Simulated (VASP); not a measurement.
```xyz
4
Lattice="1.8231 -3.1578 0.0000 1.8231 3.1578 0.0000 0.0000 0.0000 5.4966" Properties=species:S:1:pos:R:3 pbc="T T T"
Mn     0.0000     0.0000     2.7483
Mn     0.0000     0.0000     0.0000
As     1.8231     1.0526     1.3741
As     1.8231    -1.0526     4.1224
```
Starting moments (μB, in the order of the record's atoms Mn Mn As As): 2.9 2.9 -0.1 -0.1.

The numbers are results of PBE GGA, VASP's PBE PAW potentials (set 64) (plane waves; VASP), not measurements. Run with 480 eV cut-off, 10×10×6 Γ-centred mesh, first-order Methfessel-Paxton smearing of 0.10 eV, potentials Mn_pv As.

Energy and stress use the plane-wave basis of the starting cell.

### Question
The ions, cell shape and volume at an external pressure of 10.0 GPa are relaxed. Predict the relaxed structure.

### Answer

```xyz
4
Lattice="1.7695 -3.0649 0.0000 1.7695 3.0649 0.0000 0.0000 0.0000 5.3198" Properties=species:S:1:pos:R:3 pbc="T T T"
Mn     0.0000     0.0000     2.6599
Mn     0.0000     0.0000     0.0000
As     1.7695     1.0216     1.3300
As     1.7695    -1.0216     3.9899
```
Space group P6_3/mmc (194), at a tolerance of 0.03 Å. The cell ends with 4.81 μB, on the sites 2.46 2.46 -0.09 -0.09 μB.

### Question
How do energy and volume change from the first to the last step?

### Answer
The energy (σ→0) changes by +40.1 meV/atom and the volume by -8.8 %, in 7 ionic steps.

The compound is MnAs in the NiAs type structure. This run relaxes it under an external pressure of 10 GPa. Symmetry was kept, so distortions that lower it aren't found.
